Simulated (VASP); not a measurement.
VASP input:

POSCAR:
```
SrTe
1
    0.0000000000     3.3300000000     3.3300000000
    3.3300000000     0.0000000000     3.3300000000
    3.3300000000     3.3300000000     0.0000000000
Sr Te
1 1
Direct
  0.0000000000   0.0000000000   0.0000000000
  0.5000000000   0.5000000000   0.5000000000
```

**KPOINTS**
```
Automatic mesh
0
Gamma
5 5 5
0 0 0
```

### INCAR
```
SYSTEM = SrTe
PREC = Accurate
ENCUT = 400
EDIFF = 1E-6
NELM = 100
ALGO = Normal
LREAL = .FALSE.
LASPH = .TRUE.
ISMEAR = 0
SIGMA = 0.05
GGA = PE
LMAXMIX = 4
LWAVE = .FALSE.
LCHARG = .FALSE.
ISIF = 2
ISPIN = 2
MAGMOM = 1.0 1.0 1.0
```

POTCAR, in this order: Sr_sv Te (PBE.64 set). Program: vasp_std.

Task: One choice in this input is risky. Which, and does it do harm here?

Result: The risk: MAGMOM holds more values than there are atoms. Here it does no harm: the run (PBE GGA, plane waves, VASP's PBE PAW potentials (set 64)) converges to the same energy and pressure as with the safe setting.
**OSZICAR**
```
       N       E                     dE             d eps       ncg     rms          rms(c)
DAV:   1     0.612642087800E+02    0.61264E+02   -0.60441E+03   520   0.864E+02
DAV:   2    -0.413409834192E+01   -0.65398E+02   -0.60825E+02   630   0.176E+02
DAV:   3    -0.785254492054E+01   -0.37184E+01   -0.36942E+01   742   0.378E+01
DAV:   4    -0.801937661389E+01   -0.16683E+00   -0.16673E+00   726   0.768E+00
DAV:   5    -0.802204175558E+01   -0.26651E-02   -0.26649E-02   721   0.974E-01    0.159E+01
DAV:   6    -0.823442662297E+01   -0.21238E+00   -0.26805E-01   615   0.307E+00    0.929E+00
DAV:   7    -0.822507167227E+01    0.93550E-02   -0.22391E-01   598   0.303E+00    0.469E+00
DAV:   8    -0.825309052311E+01   -0.28019E-01   -0.41654E-02   655   0.141E+00    0.154E+00
DAV:   9    -0.825647811474E+01   -0.33876E-02   -0.58470E-03   640   0.507E-01    0.376E-01
DAV:  10    -0.825671475192E+01   -0.23664E-03   -0.18927E-03   621   0.255E-01    0.203E-01
DAV:  11    -0.825685698667E+01   -0.14223E-03   -0.19228E-04   678   0.944E-02    0.787E-02
DAV:  12    -0.825691765704E+01   -0.60670E-04   -0.40592E-05   638   0.477E-02    0.369E-02
DAV:  13    -0.825696343213E+01   -0.45775E-04   -0.47903E-05   570   0.482E-02    0.101E-02
DAV:  14    -0.825696679965E+01   -0.33675E-05   -0.34327E-06   662   0.145E-02    0.626E-03
DAV:  15    -0.825696728799E+01   -0.48834E-06   -0.55800E-07   420   0.517E-03
   1 F= -.82569673E+01 E0= -.82569673E+01  d E =-.277073E-13  mag=    -0.0000
```

The compound is SrTe in the rock salt structure. The cell was not relaxed at this level.
